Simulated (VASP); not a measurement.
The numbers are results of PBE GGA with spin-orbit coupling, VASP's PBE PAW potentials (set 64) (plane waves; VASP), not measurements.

Input for VASP

**POSCAR**
```
La2O3
6.1620640
  0.6394848555   0.0000000000   0.0000000000
 -0.3197424277   0.5538100751   0.0000000000
  0.0000000000   0.0000000000   1.0000000571
La O
2 3
Cart
  0.3197427475   0.1846031738   0.7530544279
 -0.0000003197   0.3692069014   0.2469456292
  0.3197427475   0.1846031738   0.3539836359
 -0.0000003197   0.3692069014   0.6460164212
  0.6394848555   0.0000000000   0.0000000000
```

**INCAR**
```
SYSTEM = La2O3
PREC = Accurate
ENCUT = 500
EDIFF = 1E-6
NELM = 100
ALGO = Normal
LREAL = .FALSE.
LASPH = .TRUE.
ISMEAR = 0
SIGMA = 0.05
GGA = PE
LMAXMIX = 6
LWAVE = .TRUE.
LCHARG = .FALSE.
LSORBIT = .TRUE.
MAGMOM = 0 0 0 0 0 0 0 0 0 0 0 0 0 0 0
GGA_COMPAT = .FALSE.
```

### KPOINTS
```
Automatic mesh
0
Gamma
6 6 4
0 0 0
```

POTCAR, in this order: La O (PBE.64 set). Program: vasp_ncl.

Output

OUTCAR:
```
 ion  position               nearest neighbor table
   1  0.667  0.333  0.753-   4 2.37   4 2.37   4 2.37   3 2.46   5 2.74   5 2.74   5 2.74
   2  0.333  0.667  0.247-   3 2.37   3 2.37   3 2.37   4 2.46   5 2.74   5 2.74   5 2.74
   3  0.667  0.333  0.354-   2 2.37   2 2.37   2 2.37   1 2.46
   4  0.333  0.667  0.646-   1 2.37   1 2.37   1 2.37   2 2.46
   5  0.000  0.000  0.000-   1 2.74   2 2.74   2 2.74   1 2.74   1 2.74   2 2.74
  LATTYP: Found a hexagonal cell.
 ALAT       =     3.9405466066
 C/A-ratio  =     1.5637587794
 Subroutine PRICEL returns:
 Original cell was already a primitive cell.
 Subroutine GETGRP returns: Found 12 space group operations
The static configuration has the point symmetry D_3d.
The dynamic configuration has the point symmetry D_3d.
The overall configuration has the point symmetry D_3d.
 Subroutine INISYM returns: Found 12 space group operations
 Subroutine IBZKPT returns following result:
 Found     24 irreducible k-points:

 Following reciprocal coordinates:
            Coordinates               Weight
  0.000000  0.000000  0.000000      1.000000
  0.166667  0.000000  0.000000      6.000000
  0.333333  0.000000  0.000000      6.000000
  0.500000 -0.000000  0.000000      3.000000
...
```

OSZICAR:
```
       N       E                     dE             d eps       ncg     rms          rms(c)
DAV:   1     0.566251613469E+03    0.56625E+03   -0.14356E+04  2320   0.248E+03
DAV:   2     0.170637130073E+03   -0.39561E+03   -0.37895E+03  3088   0.463E+02
DAV:   3     0.695325934352E+01   -0.16368E+03   -0.16009E+03  3960   0.284E+02
DAV:   4    -0.429778608678E+02   -0.49931E+02   -0.49050E+02  4368   0.161E+02
DAV:   5    -0.477084817395E+02   -0.47306E+01   -0.47116E+01  4432   0.658E+01    0.146E+01
DAV:   6    -0.421395061120E+02    0.55690E+01   -0.45553E+01  3640   0.484E+01    0.714E+00
DAV:   7    -0.423876676055E+02   -0.24816E+00   -0.58152E+00  4520   0.278E+01    0.347E+00
DAV:   8    -0.424055120248E+02   -0.17844E-01   -0.83675E-01  4264   0.106E+01    0.118E+00
DAV:   9    -0.423927988849E+02    0.12713E-01   -0.16820E-01  4488   0.395E+00    0.348E-01
DAV:  10    -0.423962015131E+02   -0.34026E-02   -0.25923E-02  4608   0.154E+00    0.197E-01
DAV:  11    -0.423974004920E+02   -0.11990E-02   -0.28881E-03  4552   0.643E-01    0.124E-01
DAV:  12    -0.423982491392E+02   -0.84865E-03   -0.16563E-03  3752   0.410E-01    0.315E-02
DAV:  13    -0.423982444524E+02    0.46868E-05   -0.22904E-04  4424   0.210E-01    0.163E-02
DAV:  14    -0.423982649743E+02   -0.20522E-04   -0.18375E-04  4176   0.108E-01    0.202E-02
DAV:  15    -0.423982613795E+02    0.35948E-05   -0.23883E-05  4304   0.595E-02    0.119E-02
DAV:  16    -0.423982606432E+02    0.73625E-06   -0.25932E-05  3984   0.402E-02    0.308E-03
DAV:  17    -0.423982605249E+02    0.11828E-06   -0.17381E-06  2304   0.196E-02
   1 F= -.42398261E+02 E0= -.42398261E+02  d E =-.908234E-13  mag=     0.0000    -0.0000    -0.0000
```

### OUTCAR
```
------------------------ aborting loop because EDIFF is reached ----------------------------------------
  FORCE on cell =-STRESS in cart. coord.  units (eV):
  Direction    XX          YY          ZZ          XY          YZ          ZX
  --------------------------------------------------------------------------------------
  Total       -0.0390345     -0.0390345      0.0913664      0.0000000     -0.0000000     -0.0000000
  in kB       -0.7547255     -0.7547253      1.7665555      0.0000000     -0.0000000     -0.0000000
  external PRESSURE =       0.0857016 kB  Pullay stress =       0.0000000 kB
  volume of cell :       82.86
      direct lattice vectors                 reciprocal lattice vectors
     3.940546607  0.000000000  0.000000000     0.253771900  0.146515289  0.000000000
    -1.970273303  3.412613127  0.000000000     0.000000000  0.293030579  0.000000000
     0.000000000  0.000000000  6.162064352     0.000000000  0.000000000  0.162283278
 POSITION                                       TOTAL-FORCE (eV/Angst)
 -----------------------------------------------------------------------------------
      1.97028      1.13754      4.64037         0.000000      0.000000     -0.010624
     -0.00000      2.27508      1.52169         0.000000     -0.000000      0.010624
      1.97028      1.13754      2.18127         0.000000     -0.000000      0.015012
     -0.00000      2.27508      3.98079        -0.000000      0.000000     -0.015012
      0.00000      0.00000      0.00000         0.000000      0.000000     -0.000000
 -----------------------------------------------------------------------------------
    total drift:                               -0.000000      0.000000     -0.000000
  FREE ENERGIE OF THE ION-ELECTRON SYSTEM (eV)
  ---------------------------------------------------
  free  energy   TOTEN  =       -42.3982605249 eV

  energy  without entropy=      -42.3982605249  energy(sigma->0) =      -42.39826052

 Ion:    1  E_soc:     -0.5760859

 Ion:    2  E_soc:     -0.5760859

 Ion:    3  E_soc:     -0.0004379

 Ion:    4  E_soc:     -0.0004379

 Ion:    5  E_soc:     -0.0004977
```
(Selected blocks of OUTCAR.)

The structure comes from a computed database's La2O3 entry (P-3m1); how it stands against other phases isn't given here. It was relaxed first.
